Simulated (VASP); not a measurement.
Al3GaN4 (space group P-43m): the band gap from VASP (plane waves, PAW) at several levels of theory. Gaps are without spin-orbit coupling. Each level names its cell: its own relaxed one, PBE's, or the starting one. A gap is the smallest over the k-mesh and a band path; hybrids may have named points in place of the path, and GW has the mesh alone.

```json
[
 {"level": "PBEsol (own cell)", "band gap (eV)": "3.31"},
 {"level": "r2SCAN (own cell)", "band gap (eV)": "4.00"}
]
```

The cell of the PBEsol (own cell) run:

```cif
data_Al3GaN4
_chemical_formula_sum 'Al3 Ga1 N4'
_space_group_name_H-M_alt 'P-43m'
_space_group_IT_number 215
_space_group_name_Hall 'P -4 2 3'
_cell_length_a 4.40649
_cell_length_b 4.40649
_cell_length_c 4.40649
_cell_angle_alpha 90.000
_cell_angle_beta 90.000
_cell_angle_gamma 90.000
loop_
_atom_site_label
_atom_site_type_symbol
_atom_site_symmetry_multiplicity
_atom_site_Wyckoff_symbol
_atom_site_fract_x
_atom_site_fract_y
_atom_site_fract_z
_atom_site_occupancy
Al1 Al 3 c 0.00000 0.50000 0.50000 1
Ga1 Ga 1 a 0.00000 0.00000 0.00000 1
N1 N 4 e 0.25521 0.25521 0.25521 1
```

Only levels that ran to the end are used. Left out are those held back, those with too coarse a band path, GW runs whose mesh misses a band edge, hybrids' fits of cells that aren't cubic and levels without matching references; a question may draw on a part of the rest.

The structure comes from a computed database's Al3GaN4 entry (P-43m); how it stands against other phases isn't given here.
